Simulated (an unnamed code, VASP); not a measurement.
# Cross-check of P2O5 (phosphate glass) between VASP and the unnamed code, part 2 of 3

Aim: how closely do two programs agree when they are given the same cell, functional and k mesh? Of the first pair: The structure shown is the start of the unnamed-code relaxation below; VASP solves that cell, so the two are compared at the walk's first step.

VASP 6.6.1 and the unnamed code.

So far: Set-up; the unnamed code: relaxation, PBE.

### 3. VASP: single point, PBE, start cell, pair 1

Level of this step: PBE; plane waves and PAW (P, O) (VASP).

The same cell, functional, mesh and smearing now go to VASP, with its own data sets.

Lines of VASP's logs that name or quote its potential files are left out.

Input file INCAR:

```
SYSTEM = P2O5
PREC = Accurate
ENCUT = 520
EDIFF = 1E-06
NELM = 120
ISMEAR = -1
SIGMA = 0.05
LREAL = .FALSE.
ALGO = Normal
GGA = PE
NBANDS = 100
LORBIT = 11
LWAVE = .FALSE.
LCHARG = .FALSE.
ISIF = 2
LASPH = .TRUE.
GGA_COMPAT = .FALSE.
EFERMI = MIDGAP
KPAR = 4
```

Input file POSCAR:

```
P2O5
1.0
    7.2208090000      0.0000000000      0.0000000000
    0.0000000000      7.2208090000      0.0000000000
    0.0000000000      0.0000000000      7.2208090000
P O
8 20
Direct
    0.3959530019      0.8479270121      0.7795500476
    0.2173900459      0.5771700927      0.2704699709
    0.3365769680      0.9796839939      0.1871089514
    0.7913840402      0.5432680743      0.3068459504
    0.7714490163      0.6759701025      0.7108250613
    0.2344460295      0.4633019652      0.8525320362
    0.6132819744      0.2883589637      0.7982239940
    0.6826440084      0.1361040016      0.3954990362
    0.0653580506      0.3896690800      0.7661701064
    0.7385299902      0.3346760730      0.3290769774
    0.6952209926      0.4855810478      0.7791420601
    0.6782150033      0.6246510606      0.1563939719
    0.8359620092      0.0011230044      0.3897420635
    0.2080579891      0.1378510358      0.1690440780
    0.3350840605      0.4868940585      0.4122950766
    0.6768000649      0.1872470245      0.9635590694
    0.5108890153      0.0462190594      0.2976090352
    0.4052739797      0.3351310082      0.8290739999
    0.2677090614      0.7890939921      0.2648940029
    0.3804469832      0.9142650083      0.9827720135
    0.6418539806      0.1923920159      0.6067310463
    0.3210630554      0.9777770053      0.6428601006
    0.2343590587      0.5150199929      0.0639349414
    0.6050450857      0.8096520764      0.7403800599
    0.9453381193      0.7391921044      0.7953570022
    0.0051729661      0.5595710952      0.2942329592
    0.3123799563      0.6510929731      0.7750070664
    0.7631750127      0.6328110881      0.4997330632
```

Input file KPOINTS:

```
Automatic mesh
0
Gamma
2 2 2
0 0 0
```

Potentials, in the order of the species: P and O (PBE family, release 64).

Started as:

```bash
$ mpirun -np 4 vasp_std
```

Numbers of over 12 decimals in the logs are rounded to 6 here.

The log of the run:

```text
[banner, memory and clock lines left out]
running    4 mpi-ranks, on    1 nodes
 distrk:  each k-point on    1 cores,    4 groups
 distr:  one band on    1 cores,    1 groups

 POSCAR found type information on POSCAR P O
 POSCAR found :  2 types and      28 ions
|                                                                             |
|               ----> ADVICE to this user running VASP <----                  |
|                                                                             |
|     You have a (more or less) 'large supercell' and for larger cells it     |
|     might be more efficient to use real-space projection operators.         |
|     Therefore, try LREAL= Auto in the INCAR file.                           |
|     Mind: For very accurate calculation, you might also keep the            |
|     reciprocal projection scheme (i.e. LREAL=.FALSE.).                      |
|                                                                             |

 LDA part: xc-table for (Slater+PW92), standard interpolation
 POSCAR, INCAR and KPOINTS ok, starting setup
 FFT: planning ... GRIDC
 FFT: planning ... GRID_SOFT
 FFT: planning ... GRID
 WAVECAR not read
 entering main loop
       N       E                     dE             d eps       ncg     rms          rms(c)
DAV:   1     0.116556818258E+04    0.11656E+04   -0.86175E+04  1616   0.149E+03
DAV:   2    -0.136695125350E+03   -0.13023E+04   -0.12727E+04  1988   0.354E+02
DAV:   3    -0.222167011438E+03   -0.85472E+02   -0.84939E+02  1912   0.986E+01
DAV:   4    -0.223645392508E+03   -0.14784E+01   -0.14724E+01  1984   0.134E+01
DAV:   5    -0.223681632750E+03   -0.36240E-01   -0.36195E-01  1888   0.199E+00    0.628E+01
DAV:   6    -0.193657166015E+03    0.30024E+02   -0.11699E+02  1840   0.357E+01    0.318E+01
DAV:   7    -0.193518208433E+03    0.13896E+00   -0.69808E+00  1976   0.869E+00    0.877E+00
DAV:   8    -0.193357184389E+03    0.16102E+00   -0.72861E-01  1892   0.312E+00    0.299E+00
DAV:   9    -0.193322440775E+03    0.34744E-01   -0.11223E-01  2160   0.190E+00    0.969E-01
DAV:  10    -0.193325433440E+03   -0.29927E-02   -0.42026E-02  1920   0.817E-01    0.564E-01
DAV:  11    -0.193324693977E+03    0.73946E-03   -0.62755E-03  2072   0.366E-01    0.167E-01
DAV:  12    -0.193324670722E+03    0.23255E-04   -0.12789E-03  1920   0.141E-01    0.812E-02
DAV:  13    -0.193324610922E+03    0.59800E-04   -0.18806E-04  2120   0.670E-02    0.610E-02
DAV:  14    -0.193324597438E+03    0.13484E-04   -0.49924E-05  2008   0.338E-02    0.288E-02
DAV:  15    -0.193324595559E+03    0.18785E-05   -0.10397E-05  1992   0.147E-02    0.695E-03
DAV:  16    -0.193324594921E+03    0.63802E-06   -0.18032E-06  1304   0.694E-03
   1 F= -.19332459E+03 E0= -.19332459E+03  d E =-.810547E-17
```

Hardware: 4 MPI ranks of AMD EPYC 7R43 (Zen 3), shared host.

From OUTCAR (step 3):

```text
ion  position               nearest neighbor table
   1  0.396  0.848  0.780-  22 1.46  27 1.54  20 1.55  24 1.56
   2  0.217  0.577  0.270-  15 1.48  26 1.55  23 1.56  19 1.57
   3  0.337  0.980  0.187-  14 1.48  17 1.57  19 1.57  20 1.58
   4  0.791  0.543  0.307-  12 1.48  28 1.55  26 1.55  10 1.56
   5  0.771  0.676  0.711-  25 1.47  24 1.56  28 1.56  11 1.56
   6  0.234  0.463  0.853-   9 1.47  18 1.55  27 1.57  23 1.57
   7  0.613  0.288  0.798-  16 1.47  11 1.55  18 1.56  21 1.56
   8  0.683  0.136  0.395-  13 1.48  10 1.56  17 1.57  21 1.61
   9  0.065  0.390  0.766-   6 1.47
  10  0.739  0.335  0.329-   4 1.56   8 1.56
  11  0.695  0.486  0.779-   7 1.55   5 1.56
  12  0.678  0.625  0.156-   4 1.48
  13  0.836  0.001  0.390-   8 1.48
  14  0.208  0.138  0.169-   3 1.48
  15  0.335  0.487  0.412-   2 1.48
  16  0.677  0.187  0.964-   7 1.47
  17  0.511  0.046  0.298-   3 1.57   8 1.57
  18  0.405  0.335  0.829-   6 1.55   7 1.56
  19  0.268  0.789  0.265-   3 1.57   2 1.57
  20  0.380  0.914  0.983-   1 1.55   3 1.58
  21  0.642  0.192  0.607-   7 1.56   8 1.61
  22  0.321  0.978  0.643-   1 1.46
  23  0.234  0.515  0.064-   2 1.56   6 1.57
  24  0.605  0.810  0.740-   5 1.56   1 1.56
  25  0.945  0.739  0.795-   5 1.47
  26  0.005  0.560  0.294-   2 1.55   4 1.55
  27  0.312  0.651  0.775-   1 1.54   6 1.57
  28  0.763  0.633  0.500-   4 1.55   5 1.56

  LATTYP: Found a simple cubic cell.
 ALAT       =     7.2208090000

 Subroutine GETGRP returns: Found  1 space group operations
 (whereof  1 operations were pure point group operations)

The static configuration has the point symmetry C_1 .

 Found      8 irreducible k-points:

   k-points           NKPTS =      8   k-points in BZ     NKDIM =      8   number of bands    NBANDS=    100

   dimension x,y,z NGX =    54 NGY =   54 NGZ =   54
   dimension x,y,z NGXF=   108 NGYF=  108 NGZF=  108

   ENCUT  =  520.0 eV  38.22 Ry    6.18 a.u.  13.43 13.43 13.43*2*pi/ulx,y,z

   NELECT =     160.0000    total number of electrons

 k-points in reciprocal lattice and weights: Automatic mesh
   0.00000000  0.00000000  0.00000000       0.125
   0.50000000  0.00000000  0.00000000       0.125
   0.00000000  0.50000000  0.00000000       0.125
   0.00000000  0.00000000  0.50000000       0.125
   0.50000000  0.50000000  0.00000000       0.125
   0.00000000  0.50000000  0.50000000       0.125
   0.50000000  0.00000000  0.50000000       0.125
   0.50000000  0.50000000  0.50000000       0.125

 average (electrostatic) potential at core
       1 -89.3845       2 -89.9042       3 -89.7057       4 -89.8452       5 -89.4874
       6 -89.4701       7 -89.4197       8 -89.7633       9 -72.3755      10 -75.7153
      11 -75.3336      12 -72.5482      13 -72.0379      14 -72.0128      15 -72.6635
      16 -72.2332      17 -75.8848      18 -75.3382      19 -75.7498      20 -75.4695
      21 -75.4836      22 -72.2466      23 -75.5722      24 -75.5456      25 -72.4249
      26 -76.0724      27 -75.3922      28 -75.6271

 E-fermi :   2.6916

 k-point     1 :       0.0000    0.0000    0.0000
  band No.  band energies     occupation
    ...
     76       0.2980      2.00000
     77       0.3219      2.00000
     78       0.4105      2.00000
     79       0.5789      2.00000
     80       0.7552      2.00000
     81       4.6231      0.00000
     82       6.4195      0.00000
     83       6.8009      0.00000
     84       7.1313      0.00000
     85       7.3514      0.00000
    ...

 k-point     2 :       0.5000    0.0000    0.0000
  band No.  band energies     occupation
    ...
     76       0.2693      2.00000
     77       0.2876      2.00000
     78       0.3103      2.00000
     79       0.5790      2.00000
     80       0.7308      2.00000
     81       5.2008      0.00000
     82       6.1652      0.00000
     83       6.8433      0.00000
     84       7.0323      0.00000
     85       7.2315      0.00000
    ...

 k-point     3 :       0.0000    0.5000    0.0000
  band No.  band energies     occupation
    ...
     76       0.2220      2.00000
     77       0.2986      2.00000
     78       0.4490      2.00000
     79       0.4944      2.00000
     80       0.6782      2.00000
     81       5.3688      0.00000
     82       5.8647      0.00000
     83       6.9157      0.00000
     84       7.0788      0.00000
     85       7.3469      0.00000
    ...

  Total        8.3553345      7.6126725      4.5759467     -2.6499716     -4.9969458     -9.4513278
  in kB       35.5563236     32.3959080     19.4730496    -11.2770170    -21.2646212    -40.2203493
  external PRESSURE =      29.1417604 kB  Pullay stress =       0.0000000 kB

  energy-cutoff  :      520.00
  volume of cell :      376.49
      direct lattice vectors                 reciprocal lattice vectors
     7.220809000  0.000000000  0.000000000     0.138488637  0.000000000  0.000000000
     0.000000000  7.220809000  0.000000000     0.000000000  0.138488637  0.000000000
     0.000000000  0.000000000  7.220809000     0.000000000  0.000000000  0.138488637

 POSITION                                       TOTAL-FORCE (eV/Angst)
 -----------------------------------------------------------------------------------
      2.85910      6.12272      5.62898        -1.112422      1.166971     -1.198457
      1.56973      4.16763      1.95301         2.121563     -1.265637      0.833512
      2.43036      7.07411      1.35108        -2.567987      2.545079     -1.281133
      5.71443      3.92284      2.21568        -2.138213      1.128054     -1.656636
      5.57049      4.88105      5.13273         1.678854     -0.144274      1.227916
      1.69289      3.34542      6.15597        -1.407280     -0.363962     -0.885263
      4.42839      2.08219      5.76382         0.849696     -0.613080      1.940674
      4.92924      0.98278      2.85582         2.969317     -1.722435      0.931956
      0.47194      2.81373      5.53237         1.044444      0.155151      0.696015
      5.33278      2.41663      2.37620         0.016953     -0.192480     -0.619160
      5.02006      3.50629      5.62604         0.128363      0.097336      0.443735
      4.89726      4.51049      1.12929         0.946198     -0.120933      0.807057
      6.03632      0.00811      2.81425        -0.625415      0.692110     -0.011334
      1.50235      0.99540      1.22063         0.152544     -1.024248      0.603362
      2.41958      3.51577      2.97710        -0.910840      0.213961     -1.035162
      4.88704      1.35207      6.95768         0.248411     -0.085368     -1.061218
      3.68903      0.33374      2.14898         0.184555     -0.025660      0.317729
      2.92641      2.41992      5.98659        -0.871138     -0.696674     -0.404972
      1.93308      5.69790      1.91275        -0.272276      0.699515      0.769433
      2.74714      6.60173      7.09641         1.305015     -0.429634      0.453867
      4.63470      1.38923      4.38109        -1.030709     -0.233469     -0.163294
      2.31833      7.06034      4.64197        -0.017979     -0.337739      0.351835
      1.69226      3.71886      0.46166         0.254761     -0.230330      0.261121
      4.36892      5.84634      5.34614         0.714571      0.533394      0.171959
      6.82611      5.33757      5.74312        -1.102717      0.174929     -0.616395
      0.03735      4.04056      2.12460         0.005203     -0.123376      0.082949
      2.25564      4.70142      5.59618        -0.230341     -0.307766     -0.554626
      5.51074      4.56941      3.60848        -0.333130      0.510564     -0.405473
 -----------------------------------------------------------------------------------
    total drift:                                0.000987      0.001675     -0.002308

  FREE ENERGIE OF THE ION-ELECTRON SYSTEM (eV)
  ---------------------------------------------------
  free  energy   TOTEN  =      -193.3245949211 eV

  energy  without entropy=     -193.3245949211  energy(sigma->0) =     -193.32459492

 total charge
# of ion       s       p       d       tot
------------------------------------------
    1        0.900   1.510   0.000   2.411
    2        0.889   1.467   0.000   2.356
    3        0.890   1.451   0.000   2.342
    4        0.890   1.478   0.000   2.368
    5        0.897   1.493   0.000   2.390
    6        0.895   1.478   0.000   2.372
    7        0.896   1.491   0.000   2.387
    8        0.890   1.439   0.000   2.329
    9        1.592   3.515   0.000   5.108
   10        1.542   3.756   0.000   5.298
   11        1.548   3.783   0.000   5.330
   12        1.586   3.522   0.000   5.109
   13        1.590   3.517   0.000   5.107
   14        1.590   3.519   0.000   5.109
   15        1.588   3.516   0.000   5.104
   16        1.589   3.531   0.000   5.120
   17        1.538   3.738   0.000   5.276
   18        1.550   3.770   0.000   5.320
   19        1.543   3.743   0.000   5.285
   20        1.543   3.762   0.000   5.305
   21        1.542   3.728   0.000   5.270
   22        1.591   3.534   0.000   5.125
   23        1.541   3.765   0.000   5.306
   24        1.552   3.758   0.000   5.310
   25        1.592   3.520   0.000   5.112
   26        1.543   3.783   0.000   5.325
   27        1.551   3.769   0.000   5.320
   28        1.547   3.781   0.000   5.328
--------------------------------------------------
tot         38.405  85.118   0.000 123.522

[... 3 further parts left out ...]
```

The run ends at a pressure of 2.91 GPa, with forces up to 3.8 eV/Å.

### 4. Comparison

Known differences besides the potentials themselves: the cutoff is 420 eV in the unnamed code and 520 eV in VASP. Total energies have different zeros and are not compared.

Forces on 7 of the 28 atoms, those with the largest forces and the largest differences (eV/Å; atoms numbered as in POSCAR):

```
atom        unnamed x, y, z           VASP x, y, z
  P1  -1.154, 1.216, -1.260  -1.112, 1.167, -1.198
  P2   2.235, -1.320, 0.920   2.122, -1.266, 0.834
  P3  -2.648, 2.632, -1.301  -2.568, 2.545, -1.281
  P4  -2.228, 1.168, -1.768  -2.138, 1.128, -1.657
  P5   1.792, -0.114, 1.286   1.679, -0.144, 1.228
  P7   0.898, -0.677, 2.000   0.850, -0.613, 1.941
  P8   3.038, -1.782, 0.943   2.969, -1.722, 0.932
```

The forces differ by 47 meV/Å r.m.s., which is 4.9 % of the r.m.s. force of 0.963 eV/Å (both taken over all components).

### 5. The unnamed code: relaxation, PBE

This run makes the geometry at which the two programs are then compared. The cell compared in this pair holds 421.73 Å³, against 376.49 Å³ for the pair before.

The structure compared here is the end of the unnamed-code relaxation.

This is the run of step 2 again, met here at its other cell.

[end of part 2 of 3]

[Lines on the potential files, build, host, timing and source positions are cut from VASP's logs without a mark.]

[Logs are printed without paths, hosts, clocks, repeated set-up lines and the standing remarks that a program may print on its own settings, such as how far it seeks lower states.]

[Hosts, paths, dates, database ids (printed as entryN), source tags and the programs' standing remarks are cut or masked in the printed files.]

[VASP runs that did not converge can be left out without a line of their own.]
